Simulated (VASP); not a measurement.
Calculation: LDA (Ceperley-Alder, Perdew-Zunger), VASP's LDA PAW potentials (set 64) (plane waves; VASP 6.6.1).

VASP ran on this input.

File POSCAR:
```
TlCl
1
    3.6952463782     0.0000000000     0.0000000000
    0.0000000000     3.6952463782     0.0000000000
    0.0000000000     0.0000000000     3.6952463782
Tl Cl
1 1
Direct
  0.0000000000   0.0000000000   0.0000000000
  0.5000000000   0.5000000000   0.5000000000
```

### KPOINTS
```
kpoints
0
Gamma
  8 8 8
```

### INCAR
```
SYSTEM = TlCl
PREC = Accurate
ENCUT = 400
EDIFF = 1E-7
NELM = 100
ALGO = Normal
LREAL = .FALSE.
LASPH = .TRUE.
ISMEAR = -5
LMAXMIX = 4
LWAVE = .FALSE.
LCHARG = .TRUE.
LORBIT = 11
NEDOS = 601
ISIF = 2
```

POTCAR, in this order: Tl_d Cl (LDA.64 set). Program: vasp_std.

Output of the run:

OSZICAR:
```
       N       E                     dE             d eps       ncg     rms          rms(c)
DAV:   1     0.838422419240E+02    0.83842E+02   -0.90563E+03  1060   0.103E+03
DAV:   2    -0.436056208898E+01   -0.88203E+02   -0.85687E+02  1238   0.232E+02
DAV:   3    -0.727902989625E+01   -0.29185E+01   -0.29135E+01  1034   0.395E+01
DAV:   4    -0.729989595959E+01   -0.20866E-01   -0.20865E-01  1232   0.401E+00
DAV:   5    -0.730016793849E+01   -0.27198E-03   -0.27198E-03  1088   0.425E-01    0.401E+00
DAV:   6    -0.703077321805E+01    0.26939E+00   -0.56782E-01  1082   0.485E+00    0.261E+00
DAV:   7    -0.701075922960E+01    0.20014E-01   -0.89531E-02  1040   0.173E+00    0.141E+00
DAV:   8    -0.700693144595E+01    0.38278E-02   -0.13243E-02  1064   0.904E-01    0.192E-01
DAV:   9    -0.700666435207E+01    0.26709E-03   -0.10538E-03  1100   0.223E-01    0.676E-02
DAV:  10    -0.700668827677E+01   -0.23925E-04   -0.15961E-04  1076   0.804E-02    0.242E-02
DAV:  11    -0.700668456363E+01    0.37131E-05   -0.13579E-05  1046   0.296E-02    0.134E-02
DAV:  12    -0.700668455331E+01    0.10315E-07   -0.20982E-06  1040   0.108E-02    0.513E-03
DAV:  13    -0.700668454645E+01    0.68646E-08   -0.14164E-07   664   0.272E-03
   1 F= -.70066845E+01 E0= -.70066845E+01  d E =0.000000E+00
```

OUTCAR:
```
------------------------ aborting loop because EDIFF is reached ----------------------------------------
  FORCE on cell =-STRESS in cart. coord.  units (eV):
  Direction    XX          YY          ZZ          XY          YZ          ZX
  --------------------------------------------------------------------------------------
  Total       -0.0181511     -0.0181511     -0.0181511      0.0000000     -0.0000000      0.0000000
  in kB       -0.5763473     -0.5763473     -0.5763473      0.0000000     -0.0000000      0.0000000
  external PRESSURE =      -0.5763473 kB  Pullay stress =       0.0000000 kB
  volume of cell :       50.46
      direct lattice vectors                 reciprocal lattice vectors
     3.695246378  0.000000000  0.000000000     0.270617950  0.000000000  0.000000000
     0.000000000  3.695246378  0.000000000     0.000000000  0.270617950  0.000000000
     0.000000000  0.000000000  3.695246378     0.000000000  0.000000000  0.270617950
  FREE ENERGIE OF THE ION-ELECTRON SYSTEM (eV)
  ---------------------------------------------------
  free  energy   TOTEN  =        -7.0066845464 eV

  energy  without entropy=       -7.0066845464  energy(sigma->0) =       -7.00668455

 total charge

# of ion       s       p       d       tot
------------------------------------------
    1        1.307   0.157   9.662  11.125
    2        1.603   3.468   0.000   5.070
--------------------------------------------------
tot          2.910   3.625   9.662  16.196
```
(Selected blocks of OUTCAR.)

The structure comes from a computed database's TlCl entry (Pm-3m); how it stands against other phases isn't given here. It was relaxed first, which changed the volume by -11 %.
